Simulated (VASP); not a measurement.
# AsPb3 (P-3m1) in VASP: single point with r2SCAN

Aim: the single point of AsPb3 with r2SCAN.

Program: VASP 6.6.1. These are calculated values, not measurements. Logs are shortened: lines on timing, memory, paths and dates and some standing lists are left out, and cuts for length are marked.

## Step 1: The cell of the first run

The structure is trigonal, space group P-3m1 (No. 164). The conventional cell has a = 5.219 Å, b = 5.219 Å, c = 9.165 Å, α = 90.00°, β = 90.00°, γ = 120.00°. Pb (site symmetry 3m) has 3 As at 3.24 Å and 10 Pb at 3.40 to 3.57 Å within 4.3 Å. Pb (site symmetry 3m) has 4 As at 2.81 to 3.04 Å and 4 Pb at 3.34 to 3.40 Å within 3.7 Å. Pb (site symmetry 3m) has 1 As at 3.01 Å and 10 Pb at 3.01 to 3.52 Å within 4.0 Å. As (site symmetry 3m) has 8 Pb at 2.81 to 3.24 Å within 3.7 Å.

## Step 2: Single point, r2SCAN

POSCAR

```
AsPb3
1.0
    5.2187865860      0.0000000000      0.0000000000
   -2.6093932930      4.5196017604      0.0000000000
    0.0000000000      0.0000000000      9.1647550000
Pb As
6 2
Direct
    0.0000000000      0.0000000000      0.1947895806
    0.0000000000      0.0000000000      0.8052104194
    0.3333333333      0.6666666667      0.6322816761
    0.6666666667      0.3333333333      0.3677183239
    0.3333333333      0.6666666667      0.9967906191
    0.6666666667      0.3333333333      0.0032093809
    0.3333333333      0.6666666667      0.3254519755
    0.6666666667      0.3333333333      0.6745480245
```

INCAR.step1

```
SYSTEM = AsPb3
PREC     = Accurate       ! precision mode
ENCUT    = 520            ! plane-wave cutoff, eV
ISMEAR   = 0              ! smearing method
SIGMA    = 0.0221         ! smearing width, eV
LREAL    = .False.        ! projectors in reciprocal space
LASPH    = .True.         ! aspherical terms in the spheres
NELM     = 60             ! most SCF steps
NBANDS   = 57             ! bands
GGA      = PE             ! functional
ALGO     = Normal         ! electronic algorithm
EDIFF    = 1E-4           ! SCF threshold, eV
LWAVE    = .True.         ! write WAVECAR
LCHARG   = .False.        ! write CHGCAR
```

INCAR.step2

```
SYSTEM = AsPb3
PREC     = Accurate       ! precision mode
ENCUT    = 520            ! plane-wave cutoff, eV
EDIFF    = 1E-7           ! SCF threshold, eV
ISMEAR   = 0              ! smearing method
SIGMA    = 0.0221         ! smearing width, eV
LREAL    = .False.        ! projectors in reciprocal space
LASPH    = .True.         ! aspherical terms in the spheres
NELM     = 60             ! most SCF steps
ALGO     = Normal         ! electronic algorithm
ISIF     = 2              ! what is computed and relaxed
LWAVE    = .False.        ! write WAVECAR
LCHARG   = .False.        ! write CHGCAR
METAGGA  = R2SCAN         ! meta-GGA
LMIXTAU  = .True.       
NBANDS   = 57             ! bands
ISTART   = 1
```

KPOINTS

```
regular mesh
0
Gamma
  6 6 4
  0 0 0
```

Potentials or basis: VASP PAW PBE potentials, release 64 (Pb_d, As).

The run is started by

```console
$ cat potpaw_PBE.64/Pb_d/POTCAR potpaw_PBE.64/As/POTCAR > POTCAR
$ cp INCAR.step1 INCAR
$ mpirun -np 1 vasp_std > vasp.out
$ cp INCAR.step2 INCAR
$ mpirun -np 1 vasp_std > vasp.out
```

OUTCAR:

```text
SYSTEM = AsPb3
   PREC = Accurate
   ENCUT = 520
   EDIFF = 1E-7
   ISMEAR = 0
   LREAL = .False.
   LASPH = .True.
   NELM = 60
   ISIF = 2
   METAGGA = R2SCAN
   ISTART = 1

 ion  position               nearest neighbor table
   1  0.000  0.000  0.195-   7 3.24   7 3.24   7 3.24   4 3.40   4 3.40   4 3.40   6 3.49   6 3.49
                             6 3.49   5 3.52   5 3.52   5 3.52   2 3.57
   2  0.000  0.000  0.805-   8 3.24   8 3.24   8 3.24   3 3.40   3 3.40   3 3.40   5 3.49   5 3.49
                             5 3.49   6 3.52   6 3.52   6 3.52   1 3.57
   3  0.333  0.667  0.632-   7 2.81   8 3.04   8 3.04   8 3.04   5 3.34   2 3.40   2 3.40   2 3.40
                             4 3.87   4 3.87   4 3.87
   4  0.667  0.333  0.368-   8 2.81   7 3.04   7 3.04   7 3.04   6 3.34   1 3.40   1 3.40   1 3.40
                             3 3.87   3 3.87   3 3.87
   5  0.333  0.667  0.997-   7 3.01   6 3.01   6 3.01   6 3.01   3 3.34   2 3.49   2 3.49   2 3.49
                             1 3.52   1 3.52   1 3.52
   6  0.667  0.333  0.003-   8 3.01   5 3.01   5 3.01   5 3.01   4 3.34   1 3.49   1 3.49   1 3.49
                             2 3.52   2 3.52   2 3.52
   7  0.333  0.667  0.325-   3 2.81   5 3.01   4 3.04   4 3.04   4 3.04   1 3.24   1 3.24   1 3.24

   8  0.667  0.333  0.675-   4 2.81   6 3.01   3 3.04   3 3.04   3 3.04   2 3.24   2 3.24   2 3.24

  LATTYP: Found a hexagonal cell.
 ALAT       =     5.2187865860
 C/A-ratio  =     1.7561084074

  Lattice vectors:

 A1 = (   5.2187865860,   0.0000000000,   0.0000000000)
 A2 = (  -2.6093932930,   4.5196017604,   0.0000000000)
 A3 = (   0.0000000000,   0.0000000000,   9.1647550000)

Analysis of symmetry for initial positions (statically):
=====================================================================
 Subroutine PRICEL returns:
 Original cell was already a primitive cell.

 Routine SETGRP: Setting up the symmetry group for a
 hexagonal supercell.

 Subroutine GETGRP returns: Found 12 space group operations
 (whereof 12 operations were pure point group operations)
 out of a pool of 24 trial point group operations.

The static configuration has the point symmetry D_3d.

Analysis of symmetry for dynamics (positions and initial velocities):
=====================================================================
 Subroutine PRICEL returns:
 Original cell was already a primitive cell.

 Routine SETGRP: Setting up the symmetry group for a
 hexagonal supercell.

 Subroutine GETGRP returns: Found 12 space group operations
 (whereof 12 operations were pure point group operations)
 out of a pool of 24 trial point group operations.

The dynamic configuration has the point symmetry D_3d.

 Subroutine INISYM returns: Found 12 space group operations
 (whereof 12 operations are pure point group operations),
 and found     1 'primitive' translations

----------------------------------------------------------------------------------------

                                     Primitive cell

  volume of cell :     216.1676

  direct lattice vectors                    reciprocal lattice vectors
     5.218786586  0.000000000  0.000000000     0.191615423  0.110629216  0.000000000
    -2.609393293  4.519601760  0.000000000     0.000000000  0.221258432  0.000000000
     0.000000000  0.000000000  9.164755000     0.000000000  0.000000000  0.109113664

  length of vectors
     5.218786586  5.218786586  9.164755000     0.221258432  0.221258432  0.109113664

  position of ions in fractional coordinates (direct lattice)
     0.000000000  0.000000000  0.194789581
     0.000000000  0.000000000  0.805210419
     0.333333333  0.666666667  0.632281676
     0.666666667  0.333333333  0.367718324
     0.333333333  0.666666667  0.996790619
     0.666666667  0.333333333  0.003209381
     0.333333333  0.666666667  0.325451976
     0.666666667  0.333333333  0.674548024

  ion indices of the primitive-cell ions
   primitive index   ion index
                 1           1
                 2           2
                 3           3
                 4           4
                 5           5
                 6           6
                 7           7
                 8           8

----------------------------------------------------------------------------------------

 KPOINTS: regular mesh

Automatic generation of k-mesh.
 Grid dimensions read from file:
 generate k-points for:    6    6    4

 Generating k-lattice:

  Cartesian coordinates                     Fractional coordinates (reciprocal lattice)
     0.031935904  0.018438203  0.000000000     0.166666667  0.000000000  0.000000000
     0.000000000  0.036876405  0.000000000     0.000000000  0.166666667  0.000000000
     0.000000000  0.000000000  0.027278416     0.000000000  0.000000000  0.250000000

  Length of vectors
     0.036876405  0.036876405  0.027278416

  Shift w.r.t. Gamma in fractional coordinates (k-lattice)
     0.000000000  0.000000000  0.000000000

 Subroutine IBZKPT returns following result:
 ===========================================

 Found     24 irreducible k-points:

 Following reciprocal coordinates:
            Coordinates               Weight
  0.000000  0.000000  0.000000      1.000000
  0.166667 -0.000000  0.000000      6.000000
  0.333333 -0.000000  0.000000      6.000000
  0.500000 -0.000000  0.000000      3.000000
  0.166667  0.166667  0.000000      6.000000
  0.333333  0.166667  0.000000     12.000000
[... 16 lines left out ...]
  0.333333  0.166667  0.500000     12.000000
  0.333333  0.333333  0.500000      2.000000
   k-points           NKPTS =     24   k-points in BZ     NKDIM =     24   number of bands    NBANDS=     57
   number of dos      NEDOS =    301   number of ions     NIONS =      8
   total plane-waves  NPLWV = 112000
   dimension x,y,z NGX =    40 NGY =   40 NGZ =   70
   dimension x,y,z NGXF=    80 NGYF=   80 NGZF=  140
   ions per type =               6   2
   NGX,Y,Z   is equivalent  to a cutoff of  12.74, 12.74, 12.70 a.u.
   NGXF,Y,Z  is equivalent  to a cutoff of  25.48, 25.48, 25.40 a.u.
 SYSTEM =  AsPb3
   PREC   = accura    normal or accurate (medium, high low for compatibility)
   ISTART =      1    job   : 0-new  1-cont  2-samecut
   ICHARG =      0    charge: 1-file 2-atom 10-const
   ISPIN  =      1    spin polarized calculation?
   LNONCOLLINEAR =      F non collinear calculations
   LSORBIT =      F    spin-orbit coupling
   LASPH  =      T    aspherical Exc in radial PAW
   ENCUT  =  520.0 eV  38.22 Ry    6.18 a.u.   9.70  9.70 17.04*2*pi/ulx,y,z
   NELM   =     60;   NELMIN=  2; NELMDL=  0     # of ELM steps
   EDIFF  = 0.1E-06   stopping-criterion for ELM
   LREAL  =      F    real-space projection
   EDIFFG = 0.1E-05   stopping-criterion for IOM
   NSW    =      0    number of steps for IOM
   IBRION =     -1    ionic relax: 0-MD 1-quasi-New 2-CG
   NFREE  =      0    steps in history (QN), initial steepest desc. (CG)
   ISIF   =      2    stress and relaxation
   ISYM   =      2    0-nonsym 1-usesym 2-fastsym
   POTIM  = 0.5000    time-step for ionic-motion
   TEBEG  =    0.0;   TEEND  =   0.0 temperature during run
   PSTRESS=    0.0 pullay stress
   NELECT =      94.0000    total number of electrons
   NUPDOWN=      -1.0000    fix difference up-down
   EMIN   =  10.00;   EMAX   =-10.00  energy-range for DOS
   EFERMI =   0.00;   METHOD = LEGACY
   ISMEAR =     0;   SIGMA  =   0.02  broadening in eV -4-tet -1-fermi 0-gaus
   EFERMI_NEDOS =   21; number of points for ismear=-14 and -15
   IALGO  =     38    algorithm
   IMIX   =      4    mixing-type and parameters
     AMIX     =   0.40;   BMIX     =  1.00
     AMIX_MAG =   1.60;   BMIX_MAG =  1.00
  volume/ion in A,a.u.               =      27.02       182.35
  Fermi-wavevector in a.u.,A,eV,Ry     =   1.240282  2.343794 20.929849  1.538301
  Thomas-Fermi vector in A             =   2.374730
   LORBIT       =      0    0 simple, 1 ext, 2 COOP (PROOUT), +10 PAW based schemes
   METAGGA = R2SCAN    functional components
   LHFCALC =     F    Hartree Fock is set to
   AEXX    =    0.0000 exact exchange contribution
   IVDW    =     0    specifies the selected vdW correction
   LEPSILON=     F    determine dielectric tensor
   LRPA    =     F    only Hartree local field effects (RPA)
 non-spin polarized calculation
 Gauss-broadening in eV      SIGMA  =   0.02
  energy-cutoff  :      520.00
  volume of cell :      216.17
 maximum number of plane-waves:      5842
 NGX is ok and might be reduce to    40
   NGX = 19   NGY = 19   NGZ = 35

 number of electron      94.0000012 magnetization

 Free energy of the ion-electron system (eV)
  ---------------------------------------------------
  ext. energy  EPLUGINS =         0.00000000
  ---------------------------------------------------
  free energy    TOTEN  =      -365.96056201 eV

  energy without entropy =     -365.95956653  energy(sigma->0) =     -365.96006427

 E-fermi :   7.1986     XC(G=0): -10.9496

 val. band max:        7.1794908425   @ k =   0.3333   0.1667   0.5000
 cond. band min:       7.2030086796   @ k =   0.1667  -0.0000   0.5000
 fundamental gap:      0.0235178371
 Fermi energy:         7.1986005180

 k-point     1 :       0.0000    0.0000    0.0000
  band No.  band energies     occupation
      1     -10.7465      2.00000
      2     -10.7359      2.00000
      3     -10.7358      2.00000
      4     -10.6932      2.00000
      5     -10.6932      2.00000
      6     -10.6665      2.00000
[... 49 lines left out ...]
     56      10.6400      0.00000
     57      12.5461      0.00000

 k-point     2 :       0.1667   -0.0000    0.0000
  band No.  band energies     occupation
      1     -10.7655      2.00000
      2     -10.7337      2.00000
      3     -10.7199      2.00000
      4     -10.7032      2.00000
      5     -10.6842      2.00000
      6     -10.6595      2.00000
[... 49 lines left out ...]
     56      10.4116      0.00000
     57      12.0582      0.00000
[... 1258 lines left out ...]
     56      11.2155      0.00000
     57      11.6346      0.00000

 k-point    24 :       0.3333    0.3333    0.5000
  band No.  band energies     occupation
      1     -10.8068      2.00000
      2     -10.7023      2.00000
      3     -10.7023      2.00000
      4     -10.6513      2.00000
      5     -10.6513      2.00000
      6     -10.6322      2.00000
[... 49 lines left out ...]
     56      11.5846      0.00000
     57      11.7674      0.00000

------------------------ aborting loop because EDIFF is reached ----------------------------------------

  FORCE on cell =-STRESS in cart. coord.  units (eV):
  Direction    XX          YY          ZZ          XY          YZ          ZX
  --------------------------------------------------------------------------------------
  -------------------------------------------------------------------------------------
  Total        8.8237299      8.8237299      7.2708793     -0.0000000      0.0000000      0.0000000
  in kB       65.3991680     65.3991680     53.8898471     -0.0000000      0.0000000      0.0000000
  external PRESSURE =      61.5627277 kB  Pullay stress =       0.0000000 kB

 VOLUME and BASIS-vectors are now :
 -----------------------------------------------------------------------------
  energy-cutoff  :      520.00
  volume of cell :      216.17
      direct lattice vectors                 reciprocal lattice vectors
     5.218786586  0.000000000  0.000000000     0.191615423  0.110629216  0.000000000
    -2.609393293  4.519601760  0.000000000     0.000000000  0.221258432  0.000000000
     0.000000000  0.000000000  9.164755000     0.000000000  0.000000000  0.109113664

 POSITION                                       TOTAL-FORCE (eV/Angst)
 -----------------------------------------------------------------------------------
      0.00000      0.00000      1.78520         0.000000     -0.000000      0.007440
      0.00000      0.00000      7.37956         0.000000      0.000000     -0.007440
     -0.00000      3.01307      5.79471         0.000000     -0.000000     -0.010598
      2.60939      1.50653      3.37005        -0.000000      0.000000      0.010598
     -0.00000      3.01307      9.13534        -0.000000      0.000000     -0.003254
      2.60939      1.50653      0.02941        -0.000000      0.000000      0.003254
     -0.00000      3.01307      2.98269         0.000000     -0.000000      0.005908
      2.60939      1.50653      6.18207         0.000000      0.000000     -0.005908
 -----------------------------------------------------------------------------------
    total drift:                                0.000000     -0.000000     -0.000000

  FREE ENERGIE OF THE ION-ELECTRON SYSTEM (eV)
  ---------------------------------------------------
  free  energy   TOTEN  =      -365.9605620096 eV

  energy  without entropy=     -365.9595665323  energy(sigma->0) =     -365.96006427
```

It took 32 min on 1 thread of Intel Xeon 8259CL, shared host; peak memory 0.5 GiB.

Results:

- Free energy: -365.9606 eV
- Pressure: 6.2 GPa
- Largest force: 0.011 eV/Å
- Band gap on the k mesh: zero (bands 47 and 48 overlap by 2.36 eV)

Forces on the atoms (eV/Å):
```
Pb   0.000  0.000  0.007
Pb   0.000  0.000 -0.007
Pb   0.000  0.000 -0.011
Pb   0.000  0.000  0.011
Pb   0.000  0.000 -0.003
Pb   0.000  0.000  0.003
As   0.000  0.000  0.006
As   0.000  0.000 -0.006
```

Stress tensor (GPa, compression positive):
```
6.54 0.00 0.00
0.00 6.54 0.00
0.00 0.00 5.39
```

Caveat: the cell stands under pressure; the PAW data sets were made with another functional, which shifts forces and pressure a little; spin-orbit coupling is left out, which moves the levels of the heavy elements.
